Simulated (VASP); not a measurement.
Data:

```xyz
4
Lattice="1.8600 -3.2216 0.0000 1.8600 3.2216 0.0000 0.0000 0.0000 5.7000" Properties=species:S:1:pos:R:3 pbc="T T T"
Mn     0.0000     0.0000     2.8500
Mn     0.0000     0.0000     0.0000
As     1.8600     1.0739     1.4250
As     1.8600    -1.0739     4.2750
```
Starting moments (μB, in the order of the record's atoms Mn Mn As As): 3.6 3.6 0.0 0.0.

Computed with PBE GGA, VASP's PBE PAW potentials (set 64) (plane waves; VASP). Settings: 400 eV cut-off, 9×9×5 Γ-centred mesh, first-order Methfessel-Paxton smearing of 0.10 eV, potentials Mn_pv As.

The moments were started parallel, and other spin orders were not tried in this run.

**Question.** What does the run give for the cell moment, energy per atom (σ→0), pressure, band gap (on the k-mesh) with the smallest direct gap where there is one?

**Answer.** 
- band gap (on the k-mesh) = none (metal, semimetal or under 0.01 eV)
- cell moment = 6.27 μB
- energy per atom (σ→0) = -7.052 eV/atom
- pressure = -4.58 GPa

**Question.** Give the moment on each site (PAW-sphere projection).

**Answer.** 
```
site  moment (μB)
----  -----------
Mn1          3.20
Mn2          3.20
As3         -0.13
As4         -0.13
```

The absolute energy has meaning only against runs of the same code, potentials and settings.

The compound is MnAs in the NiAs type structure. The cell was not relaxed at this level.
